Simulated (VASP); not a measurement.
Energy against volume of EuO (rock salt). Calculation: optB88-vdW, VASP's PBE PAW potentials (set 64) (plane waves; VASP 6.6.1). Run with 520 eV cut-off, 9×9×9 Γ-centred mesh, Gaussian smearing of 0.050 eV, potentials Eu_2 O.

The 4f electrons are frozen in the core of the lanthanide potential, so 4f levels, which can set the real gap, and their magnetism are missing.

```tsv
V (Å³/atom)	E (eV/atom)
14.304	-4.74073
14.760	-4.75868
15.217	-4.76441
15.673	-4.75978
```

Task: Fit these four points and predict the energy of the run at 16.130 Å³/atom.

Result: A cubic in V^(−2/3), the third-order Birch-Murnaghan form, passes through the four points with V0 = 15.23 Å³/atom and B0 = 120 GPa, and gives -4.7464 eV/atom there. The run gave -4.7464 eV/atom, -0.0 meV/atom from the fit; all five points give B0 = 120 GPa.

The compound is EuO in the rock salt structure. It was relaxed first, which changed the volume by -10 %.
